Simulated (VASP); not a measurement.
Given:

```xyz
3
Lattice="0.0000 3.0023 3.0023 3.0023 0.0000 3.0023 3.0023 3.0023 0.0000" Properties=species:S:1:pos:R:3 pbc="T T T"
Al     1.5114     1.5224     1.4970
Al     4.4890     4.4788     4.6177
Au     0.0043     0.0035    -0.1101
```

Computed with PBE GGA, VASP's PBE PAW potentials (set 64) (plane waves; VASP 6.6.1). Run with 300 eV cut-off, 7×7×7 Γ-centred mesh, first-order Methfessel-Paxton smearing of 0.20 eV, potentials Al Au.

At this cut-off the stress carries a Pulay error, which pulls relaxed volumes low.

**Question.** Predict the energy per atom (σ→0), pressure, largest force.

**Answer.** 
```json
{
  "energy per atom (σ→0)": "-3.953 eV/atom",
  "pressure": "4.14 GPa",
  "largest_force": "1.426 eV/Å"
}
```

The structure comes from a computed database's Al2Au entry; how it stands against other phases isn't given here. The cell was not relaxed at this level, atoms are displaced from their ideal sites. The electron count is odd and the run is not spin-polarised, which forces a metal.
